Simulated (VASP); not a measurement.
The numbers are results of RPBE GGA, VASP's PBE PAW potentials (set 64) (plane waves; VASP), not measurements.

VASP ran on this input.

**INCAR**
```
! general
SYSTEM  = Se
PREC    = Accurate
ENCUT   = 520   ! plane-wave cut-off (eV)
LREAL   = .FALSE.   ! projection in real space or not
LASPH   = .TRUE.

! electronic loop
EDIFF   = 1E-7
NELM    = 100   ! most electronic steps
ALGO    = Normal
LMAXMIX = 4   ! l cut-off of mixed one-centre charges

! smearing
ISMEAR  = 0   ! Gaussian
SIGMA   = 0.05   ! width (eV)

! functional
GGA     = RP   ! RPBE

! ions
IBRION  = 2   ! conjugate gradients
NSW     = 30
ISIF    = 4   ! ions and shape, fixed volume
EDIFFG  = -0.01

! output
LWAVE   = .FALSE.
LCHARG  = .FALSE.
```

### KPOINTS
```
Automatic mesh
0
Gamma
4 4 5
0 0 0
```

**POSCAR**
```
Se
1
    3.2511386216    -5.6311372358     0.0000000000
    3.2511386216     5.6311372358     0.0000000000
    0.0000000000     0.0000000000     4.9908027807
Se
3
Direct
  0.0000000000   0.1507391274   0.6666670000
  0.8492608726   0.8492608726   0.0000000000
  0.1507391274   0.0000000000   0.3333330000
```

POTCAR, in this order: Se (PBE.64 set). Program: vasp_std.

Without a dispersion term in the relaxation, distances and binding between the weakly bound layers, chains or molecules are unreliable, and so is what depends on them.

What does the run give for the energy per atom (σ→0)?

```yaml
energy per atom (σ→0): -3.279 eV/atom
```

**OSZICAR**
```
...
DAV:   1    -0.983671066791E+01   -0.48144E-03   -0.24849E-02   364   0.917E-01    0.103E-01
DAV:   2    -0.983641470091E+01    0.29597E-03   -0.80986E-04   419   0.187E-01    0.486E-02
DAV:   3    -0.983631881803E+01    0.95883E-04   -0.32732E-04   439   0.106E-01    0.194E-02
DAV:   4    -0.983631270672E+01    0.61113E-05   -0.34716E-05   374   0.374E-02    0.789E-03
DAV:   5    -0.983631008890E+01    0.26178E-05   -0.41547E-06   399   0.135E-02    0.224E-03
DAV:   6    -0.983630982328E+01    0.26562E-06   -0.71162E-07   369   0.580E-03    0.122E-03
DAV:   7    -0.983630989488E+01   -0.71605E-07   -0.18768E-07   365   0.323E-03
   3 F= -.98363099E+01 E0= -.98363099E+01  d E =-.275002E-03
```

The crystal is trigonal Se, but in a strongly expanded cell: its helical chains stand about 6.5 Å apart, much farther than in real selenium, so the energy is that of nearly separate chains. This run relaxes the atoms and the cell's shape at that fixed volume. Symmetry was kept, so distortions that lower it aren't found.
